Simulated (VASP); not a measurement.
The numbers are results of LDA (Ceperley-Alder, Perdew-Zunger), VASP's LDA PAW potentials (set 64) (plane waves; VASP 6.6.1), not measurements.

A VASP calculation is set up with these files.

KPOINTS:
```
Automatic mesh
0
Gamma
6 6 6
0 0 0
```

**INCAR**
```
ENCUT = 500   # plane-wave cut-off (eV)
LCHARG = .FALSE.
SYSTEM = Na2S
LWAVE = .FALSE.
NSW = 40   # most ionic steps
PREC = Accurate
EDIFFG = -0.02   # ionic stop
PSTRESS = 50   # kbar
NELM = 100
SIGMA = 0.05   # width (eV)
LREAL = .FALSE.   # projection in real space or not
EDIFF = 1E-6
IBRION = 2   # conjugate gradients
ISIF = 3
LASPH = .TRUE.   # aspherical one-centre terms
ISMEAR = 0
ALGO = Normal   # blocked Davidson
```

**POSCAR**
```
Na2S
1
    0.0000000000     3.1890796676     3.1890796676
    3.1890796676     0.0000000000     3.1890796676
    3.1890796676     3.1890796676     0.0000000000
Na S
2 1
Direct
  0.2500000000   0.2500000000   0.2500000000
  0.7500000000   0.7500000000   0.7500000000
  0.0000000000   0.0000000000   0.0000000000
```

POTCAR, in this order: Na_pv S (LDA.64 set). Program: vasp_std.

Output of the run:

OSZICAR:
```
       N       E                     dE             d eps       ncg     rms          rms(c)
DAV:   1     0.140511640601E+03    0.14051E+03   -0.10483E+04   448   0.145E+03
DAV:   2    -0.191541027260E+01   -0.14243E+03   -0.13950E+03   490   0.363E+02
DAV:   3    -0.115911723276E+02   -0.96758E+01   -0.96462E+01   544   0.928E+01
DAV:   4    -0.117409303512E+02   -0.14976E+00   -0.14967E+00   562   0.129E+01
DAV:   5    -0.117439851041E+02   -0.30548E-02   -0.30547E-02   554   0.178E+00    0.370E+00
DAV:   6    -0.109900948139E+02    0.75389E+00   -0.16888E+00   538   0.714E+00    0.299E+00
DAV:   7    -0.109216603986E+02    0.68434E-01   -0.18571E-01   508   0.228E+00    0.181E+00
DAV:   8    -0.109122122225E+02    0.94482E-02   -0.12242E-02   502   0.115E+00    0.447E-01
DAV:   9    -0.109121449626E+02    0.67260E-04   -0.79063E-04   580   0.249E-01    0.251E-01
DAV:  10    -0.109124227469E+02   -0.27778E-03   -0.33655E-04   448   0.177E-01    0.940E-02
DAV:  11    -0.109124151315E+02    0.76154E-05   -0.23873E-05   580   0.719E-02    0.189E-02
DAV:  12    -0.109124167994E+02   -0.16679E-05   -0.31847E-06   416   0.271E-02    0.114E-02
DAV:  13    -0.109124167089E+02    0.90466E-07   -0.37022E-07   272   0.545E-03
   1 F= -.88880671E+01 E0= -.88880671E+01  d E =-.888807E+01
       N       E                     dE             d eps       ncg     rms          rms(c)
DAV:   1    -0.118356878117E+02   -0.92327E+00   -0.23650E+01   544   0.799E+01    0.706E+00
DAV:   2    -0.110600984574E+02    0.77559E+00   -0.12688E+00   532   0.135E+01    0.312E+00
DAV:   3    -0.108624944509E+02    0.19760E+00   -0.32161E-01   538   0.768E+00    0.164E+00
DAV:   4    -0.108414202802E+02    0.21074E-01   -0.16785E-02   460   0.130E+00    0.714E-01
DAV:   5    -0.108370465545E+02    0.43737E-02   -0.99548E-04   568   0.378E-01    0.253E-01
DAV:   6    -0.108369569586E+02    0.89596E-04   -0.12346E-04   552   0.181E-01    0.121E-01
DAV:   7    -0.108369459266E+02    0.11032E-04   -0.41205E-05   460   0.671E-02    0.110E-02
DAV:   8    -0.108369454945E+02    0.43208E-06   -0.17522E-06   296   0.256E-02
   2 F= -.90005499E+01 E0= -.90005499E+01  d E =-.112483E+00
       N       E                     dE             d eps       ncg     rms          rms(c)
DAV:   1    -0.108323272076E+02    0.46187E-02   -0.42202E-01   544   0.115E+01    0.875E-01
DAV:   2    -0.108194318005E+02    0.12895E-01   -0.20029E-02   538   0.174E+00    0.402E-01
DAV:   3    -0.108160381820E+02    0.33936E-02   -0.52409E-03   538   0.102E+00    0.182E-01
DAV:   4    -0.108156849722E+02    0.35321E-03   -0.23807E-04   496   0.155E-01    0.820E-02
DAV:   5    -0.108156194797E+02    0.65492E-04   -0.10191E-05   552   0.425E-02    0.283E-02
DAV:   6    -0.108156183072E+02    0.11725E-05   -0.11497E-06   230   0.188E-02    0.151E-02
DAV:   7    -0.108156181157E+02    0.19149E-06   -0.78121E-07   224   0.963E-03
   3 F= -.90024589E+01 E0= -.90024589E+01  d E =-.114392E+00
```

### OUTCAR
```
------------------------ aborting loop because EDIFF is reached ----------------------------------------
  FORCE on cell =-STRESS in cart. coord.  units (eV):
  Direction    XX          YY          ZZ          XY          YZ          ZX
  --------------------------------------------------------------------------------------
  Total        1.7823815      1.7823815      1.7823815     -0.0000000      0.0000000     -0.0000000
  in kB       49.1512684     49.1512684     49.1512684     -0.0000000      0.0000000     -0.0000000
  external PRESSURE =      -0.8487316 kB  Pullay stress =      50.0000000 kB
  volume of cell :       58.10
      direct lattice vectors                 reciprocal lattice vectors
    -0.000000000  3.074082448  3.074082448    -0.162650159  0.162650159  0.162650159
     3.074082448 -0.000000000  3.074082448     0.162650159 -0.162650159  0.162650159
     3.074082448  3.074082448  0.000000000     0.162650159  0.162650159 -0.162650159
 POSITION                                       TOTAL-FORCE (eV/Angst)
 -----------------------------------------------------------------------------------
      1.53704      1.53704      1.53704         0.000000     -0.000000      0.000000
      4.61112      4.61112      4.61112         0.000000      0.000000     -0.000000
      0.00000      0.00000      0.00000        -0.000000     -0.000000     -0.000000
 -----------------------------------------------------------------------------------
    total drift:                                0.000000      0.000000      0.000000
  FREE ENERGIE OF THE ION-ELECTRON SYSTEM (eV)
  ---------------------------------------------------
  free  energy   TOTEN  =       -10.8156181157 eV

  energy  without entropy=      -10.8156181157  energy(sigma->0) =      -10.81561812
  enthalpy is  TOTEN    =        -9.0024588597 eV   P V=        1.8131592560

 reached required accuracy - stopping structural energy minimisation
```
(Selected blocks of OUTCAR.)

### CONTCAR
```
Na2S
   1.00000000000000
    -0.0000000000000000    3.0740824479533098    3.0740824479533098
     3.0740824479533098   -0.0000000000000000    3.0740824479533098
     3.0740824479533098    3.0740824479533098    0.0000000000000000
  Na              S
     2     1
Direct
     0.2500000000000000    0.2500000000000000    0.2500000000000000
     0.7500000000000000    0.7500000000000000    0.7500000000000000
     0.0000000000000000    0.0000000000000000    0.0000000000000000
```

Energy and stress use the plane-wave basis of the starting cell.

The compound is Na2S in the antifluorite structure. This run relaxes it under an external pressure of 5 GPa. Symmetry was kept, so distortions that lower it aren't found.
